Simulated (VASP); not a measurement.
# TeMoS in VASP: notebook

One slab, TeMoS, is run at these levels: PBE+D3(BJ); tasks: single point.

Program: VASP 6.6.1. These are calculated values, not measurements. Logs are shortened: lines on timing, memory, paths and dates and some standing lists are left out, and cuts for length are marked.

**1. Starting point**

The cell holds a slab with vacuum, 3 atoms: a = 3.327 Å, b = 3.327 Å, c = 32.000 Å, α = 90.00°, β = 90.00°, γ = 120.00°.

The cell was built by a generator and needn't be a form met in nature.

**2. Single point, PBE+D3(BJ) (the lower layer alone in the bilayer's cell)**

Input file INCAR:

```
SYSTEM = TeMoS
PREC = Accurate ; ENCUT = 520
EDIFF = 1E-6 ; ISMEAR = 0
SIGMA = 0.05 ; LREAL = .FALSE.
LASPH = .TRUE. ; NELM = 100
ALGO = Normal ; ISIF = 2
LWAVE = .FALSE. ; LCHARG = .TRUE.
LDIPOL = .TRUE. ; IDIPOL = 3
DIPOL = 0.5 0.5 0.258 ; GGA = PE
IVDW = 12 ; LELF = .TRUE.
LVHAR = .TRUE. ; LVACPOTAV = .TRUE.
NBANDS = 20
```

Input file KPOINTS:

```
regular mesh
0
G
  9 9 1
  0 0 0
```

Input file POSCAR:

```
TeMoS
1.0
    3.3271964185      0.0000000000      0.0000000000
   -1.6635982092      2.8814366218      0.0000000000
    0.0000000000      0.0000000000     24.2792223025
Mo S Te
1 1 1
Direct
    0.0000000000      0.0000000000      0.2640429700
    0.3333333333      0.6666666667      0.3249532070
    0.3333333333      0.6666666667      0.1853436632
```

Potentials or basis: VASP PAW PBE potentials, release 64 (Mo_sv, S, Te).

The run is started by

```console
> cat potpaw_PBE.64/Mo_sv/POTCAR potpaw_PBE.64/S/POTCAR potpaw_PBE.64/Te/POTCAR > POTCAR
> mpirun -np 1 vasp_std > vasp.out
```

OUTCAR:

```text
SYSTEM = TeMoS
   PREC = Accurate
   ENCUT = 520
   EDIFF = 1E-6
   ISMEAR = 0
   LREAL = .FALSE.
   LASPH = .TRUE.
   NELM = 100
   ISIF = 2
   GGA = PE
   IVDW = 12
 IVDW          = 12

 ion  position               nearest neighbor table
   1  0.000  0.000  0.264-   2 2.42   2 2.42   2 2.42   3 2.71   3 2.71   3 2.71
   2  0.333  0.667  0.325-   1 2.42   1 2.42   1 2.42
   3  0.333  0.667  0.185-   1 2.71   1 2.71   1 2.71

  LATTYP: Found a hexagonal cell.
 ALAT       =     3.3271964185
 C/A-ratio  =     7.2972013818

  Lattice vectors:

 A1 = (   3.3271964185,   0.0000000000,   0.0000000000)
 A2 = (  -1.6635982092,   2.8814366218,   0.0000000000)
 A3 = (   0.0000000000,   0.0000000000,  24.2792223025)

Analysis of symmetry for initial positions (statically):
=====================================================================
 Subroutine PRICEL returns:
 Original cell was already a primitive cell.

 Routine SETGRP: Setting up the symmetry group for a
 hexagonal supercell.

 Subroutine GETGRP returns: Found  6 space group operations
 (whereof  6 operations were pure point group operations)
 out of a pool of 24 trial point group operations.

The static configuration has the point symmetry C_3v.

Analysis of symmetry for dynamics (positions and initial velocities):
=====================================================================
 Subroutine PRICEL returns:
 Original cell was already a primitive cell.

 Routine SETGRP: Setting up the symmetry group for a
 hexagonal supercell.

 Subroutine GETGRP returns: Found  6 space group operations
 (whereof  6 operations were pure point group operations)
 out of a pool of 24 trial point group operations.

The dynamic configuration has the point symmetry C_3v.

 Subroutine INISYM returns: Found  6 space group operations
 (whereof  6 operations are pure point group operations),
 and found     1 'primitive' translations

----------------------------------------------------------------------------------------

                                     Primitive cell

  volume of cell :     232.7675

  direct lattice vectors                    reciprocal lattice vectors
     3.327196418  0.000000000  0.000000000     0.300553341  0.173524552  0.000000000
    -1.663598209  2.881436622  0.000000000     0.000000000  0.347049105  0.000000000
     0.000000000  0.000000000 24.279222302     0.000000000  0.000000000  0.041187481

  length of vectors
     3.327196418  3.327196418 24.279222302     0.347049105  0.347049105  0.041187481

[... 74 lines left out ...]
   NFREE  =      0    steps in history (QN), initial steepest desc. (CG)
   ISIF   =      2    stress and relaxation
   ISYM   =      2    0-nonsym 1-usesym 2-fastsym
   POTIM  = 0.5000    time-step for ionic-motion
   TEBEG  =    0.0;   TEEND  =   0.0 temperature during run
   PSTRESS=    0.0 pullay stress
   NELECT =      26.0000    total number of electrons
   NUPDOWN=      -1.0000    fix difference up-down
   EMIN   =  10.00;   EMAX   =-10.00  energy-range for DOS
   EFERMI =   0.00;   METHOD = LEGACY
   ISMEAR =     0;   SIGMA  =   0.05  broadening in eV -4-tet -1-fermi 0-gaus
   EFERMI_NEDOS =   21; number of points for ismear=-14 and -15
   IALGO  =     38    algorithm
   IMIX   =      4    mixing-type and parameters
     AMIX     =   0.40;   BMIX     =  1.00
     AMIX_MAG =   1.60;   BMIX_MAG =  1.00
  volume/ion in A,a.u.               =      77.59       523.60
  Fermi-wavevector in a.u.,A,eV,Ry     =   0.788422  1.489901  8.457499  0.621609
  Thomas-Fermi vector in A             =   1.893360
   LORBIT       =      0    0 simple, 1 ext, 2 COOP (PROOUT), +10 PAW based schemes
   GGA     = PE    functional components
   LHFCALC =     F    Hartree Fock is set to
   AEXX    =    0.0000 exact exchange contribution
   IVDW    =    12    specifies the selected vdW correction
   LEPSILON=     F    determine dielectric tensor
   LRPA    =     F    only Hartree local field effects (RPA)
 non-spin polarized calculation
 Gauss-broadening in eV      SIGMA  =   0.05
  energy-cutoff  :      520.00
  volume of cell :      232.77
 maximum number of plane-waves:      6319
 NGX is ok and might be reduce to    28
   NGX = 13   NGY = 13   NGZ = 91

 dipolmoment           0.000000      0.000000     -0.000009 electrons x Angstroem

 number of electron      25.9999999 magnetization

 dipolmoment           0.000000      0.000000      0.077328 electrons x Angstroem

 Free energy of the ion-electron system (eV)
  ---------------------------------------------------
  ext. energy  EPLUGINS =         0.00000000
  ---------------------------------------------------
  free energy    TOTEN  =       -19.72358672 eV

  energy without entropy =      -19.72358672  energy(sigma->0) =      -19.72358672

 E-fermi :  -1.3341     XC(G=0):  -3.3560

 val. band max:       -1.6274172205   @ k =   0.0000   0.0000   0.0000
 cond. band min:      -0.4282515305   @ k =   0.3333   0.3333   0.0000
 fundamental gap:      1.1991656900
 Fermi energy:        -1.3341106933

 k-point     1 :       0.0000    0.0000    0.0000
  band No.  band energies     occupation
      1     -62.5317      2.00000
      2     -36.7057      2.00000
      3     -36.5156      2.00000
      4     -36.5156      2.00000
      5     -15.3159      2.00000
      6     -14.2676      2.00000
[... 265 lines left out ...]
     19       4.4417      0.00000
     20       7.1231      0.00000

------------------------ aborting loop because EDIFF is reached ----------------------------------------

 Edisp (eV)   -1.08330

 E8    (eV) :    -0.5013

  FORCE on cell =-STRESS in cart. coord.  units (eV):
  Direction    XX          YY          ZZ          XY          YZ          ZX
  --------------------------------------------------------------------------------------
  -------------------------------------------------------------------------------------
  Total      -0.01990    -0.01990    -0.01272    -0.00000     0.00000    -0.00000
  in kB      -0.13694    -0.13694    -0.08757    -0.00000     0.00000    -0.00000
  external pressure =       -0.12 kB  Pullay stress =        0.00 kB

 VOLUME and BASIS-vectors are now :
 -----------------------------------------------------------------------------
  energy-cutoff  :      520.00
  volume of cell :      232.77
      direct lattice vectors                 reciprocal lattice vectors
     3.327196418  0.000000000  0.000000000     0.300553341  0.173524552  0.000000000
    -1.663598209  2.881436622  0.000000000     0.000000000  0.347049105  0.000000000
     0.000000000  0.000000000 24.279222302     0.000000000  0.000000000  0.041187481

 POSITION                                       TOTAL-FORCE (eV/Angst)
 -----------------------------------------------------------------------------------
      0.00000      0.00000      6.41076         0.000000     -0.000000      0.018064
     -0.00000      1.92096      7.88961        -0.000000     -0.000000     -0.008779
     -0.00000      1.92096      4.50000         0.000000      0.000000     -0.009285
 -----------------------------------------------------------------------------------
    total drift:                                0.000000     -0.000000     -0.000547

  FREE ENERGIE OF THE ION-ELECTRON SYSTEM (eV)
  ---------------------------------------------------
  free  energy   TOTEN  =       -20.8068850713 eV

  energy  without entropy=      -20.8068850713  energy(sigma->0) =      -20.80688507

 vacuum level on the upper side and lower side of the slab         4.266         2.806
```

stdout:

```text
POSCAR found type information on POSCAR MoS Te
 POSCAR found :  3 types and       3 ions
 scaLAPACK will be used
 LDA part: xc-table for (Slater+PW92), standard interpolation
 POSCAR, INCAR and KPOINTS ok, starting setup
 FFT: planning ... GRIDC
 FFT: planning ... GRID_SOFT
 FFT: planning ... GRID
 WAVECAR not read
 entering main loop
 -----------------------------------------------------------------------------
|                                                                             |
|           W    W    AA    RRRRR   N    N  II  N    N   GGGG   !!!           |
|           W    W   A  A   R    R  NN   N  II  NN   N  G    G  !!!           |
|           W    W  A    A  R    R  N N  N  II  N N  N  G       !!!           |
|           W WW W  AAAAAA  RRRRR   N  N N  II  N  N N  G  GGG   !            |
|           WW  WW  A    A  R   R   N   NN  II  N   NN  G    G                |
|           W    W  A    A  R    R  N    N  II  N    N   GGGG   !!!           |
|                                                                             |
|     Did not find any points to average over, which means that no vacuum     |
|     field-free region was found. Please increase the size of  your cell     |
|     in the dimension of the dipole correction to obtain accurate            |
|     workfunction values.                                                    |
|                                                                             |
 -----------------------------------------------------------------------------
```

Wall time 1.8 min (1 thread of Intel Xeon 6975P-C (Granite Rapids), shared host); peak memory 0.42 GiB.

What came out:

| Property | Result |
| --- | --- |
| Free energy | -20.8069 eV |
| Largest force | 0.018 eV/Å |
| Band gap on the k mesh | 1.20 eV, indirect (least direct gap 1.51 eV) |
| Dispersion energy per atom | -0.361 eV |
| Ionisation potential of the upper face | 5.89 eV |

Forces in eV/Å, atoms in the order of the input:
```
Mo   0.000  0.000  0.018
S    0.000  0.000 -0.009
Te   0.000  0.000 -0.009
```

Levels at points of the mesh, in eV from the valence-band top:
| k point | band 9 | band 10 | band 11 | band 12 | band 13 | band 14 | band 15 | band 16 | band 17 | band 18 |
| --- | --- | --- | --- | --- | --- | --- | --- | --- | --- | --- |
| (0.00, 0.00, 0.00) | -2.67 | -2.58 | -0.92 | -0.92 | 0.00 | 2.61 | 2.61 | 3.76 | 3.76 | 3.79 |

Caveat: spin-orbit coupling is left out, which moves the levels of the heavy elements.

**3. Single point, PBE+D3(BJ)**

Input file INCAR:

```
SYSTEM = TeMoS
PREC = Accurate
ENCUT = 520
EDIFF = 1E-7
ISMEAR = 0
SIGMA = 0.1
LREAL = .False.
LASPH = .True.
NELM = 60
ALGO = Fast
ISIF = 2
LWAVE = .False.
LCHARG = .False.
LDIPOL = .True.
IDIPOL = 3
DIPOL = 0.5 0.5 0.500
GGA = PE
IVDW = 12
NBANDS = 20
```

Input file KPOINTS:

```
Automatic mesh
0
Gamma
  6 6 1
  0 0 0
```

Input file POSCAR:

```
TeMoS
1.0
    3.3267563173      0.0000000000      0.0000000000
   -1.6633781586      2.8810554830      0.0000000000
    0.0000000000      0.0000000000     32.0000000000
Mo S Te
1 1 1
Direct
    0.0000000000      0.0000000000      0.5045010289
    0.3333333333      0.6666666667      0.5507317730
    0.3333333333      0.6666666667      0.4447671981
```

Potentials or basis: VASP PAW PBE potentials, release 64 (Mo_sv, S, Te).

The run is started by

```console
> cat potpaw_PBE.64/Mo_sv/POTCAR potpaw_PBE.64/S/POTCAR potpaw_PBE.64/Te/POTCAR > POTCAR
> mpirun -np 1 vasp_std > vasp.out
```

Run time: 2 min. Hardware: 1 thread of Intel Xeon 6975P-C (Granite Rapids), shared host; peak memory 0.46 GiB.

The run converged. Its results:

| Property | Result |
| --- | --- |
| Free energy | -20.8054 eV |
| Largest force | 0.017 eV/Å |
| Band gap on the k mesh | 1.20 eV, indirect (least direct gap 1.51 eV) |
| Dispersion energy per atom | -0.361 eV |

Forces in eV/Å, atoms in the order of the input:
```
Mo   0.000  0.000  0.017
S    0.000  0.000 -0.015
Te   0.000  0.000 -0.002
```

Levels at points of the mesh, in eV from the valence-band top:
```csv
k point,band 9,band 10,band 11,band 12,band 13,band 14,band 15,band 16,band 17,band 18
"(0.00, 0.00, 0.00)",-2.66,-2.58,-0.91,-0.91,0.00,2.61,2.61,3.76,3.76,3.79
"(0.50, 0.00, 0.00)",-3.80,-3.01,-2.06,-0.75,-0.52,1.74,1.84,3.22,3.84,4.90
```

Caveat: spin-orbit coupling is left out, which moves the levels of the heavy elements. Expect the measured gap to be larger: semilocal functionals such as PBE lack the derivative discontinuity.
